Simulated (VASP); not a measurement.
Consider the following.

```
CELL_PARAMETERS angstrom
      3.31993     0.00000     0.00000
     -1.65996     2.87514     0.00000
      0.00000     0.00000    13.73719
ATOMIC_POSITIONS crystal
  W  0.69502 0.34080 0.75201
  W  0.31143 0.65748 0.24998
  Se 0.30912 0.69488 0.86691
  Se 0.66613 0.35181 0.13424
  Se 0.65789 0.31112 0.36598
  Se 0.36041 0.64391 0.63089
```

Computed with PBE GGA, VASP's PBE PAW potentials (set 64) (plane waves; VASP). Numerical set-up: 300 eV cut-off, 7×7×2 Γ-centred mesh shifted by (0.5, 0.5, 0.5), Gaussian smearing of 0.010 eV, potentials W_sv Se.

At this cut-off the stress carries a Pulay error, which pulls relaxed volumes low.

Question: What does the run give for the energy per atom (σ→0), pressure, largest force?

Answer: 
```
Item                            Value
---------------------  --------------
energy per atom (σ→0)  -7.110 eV/atom
pressure                     7.55 GPa
largest force              3.075 eV/Å
```

The structure comes from a computed database's WSe2 entry; how it stands against other phases isn't given here. The cell was not relaxed at this level, atoms are displaced from their ideal sites.
